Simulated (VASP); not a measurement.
A convergence study with VASP on Cs (bcc): one setting is varied, all else stays as given below, so the limit is that of these other settings. The cell's lengths are 1 % over those of the tabulated start.

```xyz
1
Lattice="-3.0805 3.0805 3.0805 3.0805 -3.0805 3.0805 3.0805 3.0805 -3.0805" Properties=species:S:1:pos:R:3 pbc="T T T"
Cs     0.0000     0.0000     0.0000
```

These are PBE GGA, VASP's PBE PAW potentials (set 64) (plane waves; VASP) values and carry that method's errors. The tightest run used: 1000 eV cut-off, 10×10×10 Γ-centred mesh, first-order Methfessel-Paxton smearing of 0.10 eV, potentials Cs_sv.

| setting | E (eV/atom) | pressure (GPa) | plane waves |
|---|---|---|---|
| ENCUT = 150 | -0.8376 | -1.74 | 498 |
| ENCUT = 200 | -0.8441 | -0.19 | 767 |
| ENCUT = 250 | -0.8465 | -0.02 | 1072 |

Problem. These are the cheaper rows. Estimate the results at ENCUT = 1000, and how far the last row shown lies from them.

Solution. 
```csv
quantity,tightest run,last row shown is off by
E (eV/atom),-0.8457,-0.0008
pressure (GPa),0.00,-0.02
```

Left out are rungs that failed or repeat a setting and relaxations that didn't move; long series are thinned to 24 rows.

The compound is Cs in the bcc structure. The cell was not relaxed at this level.
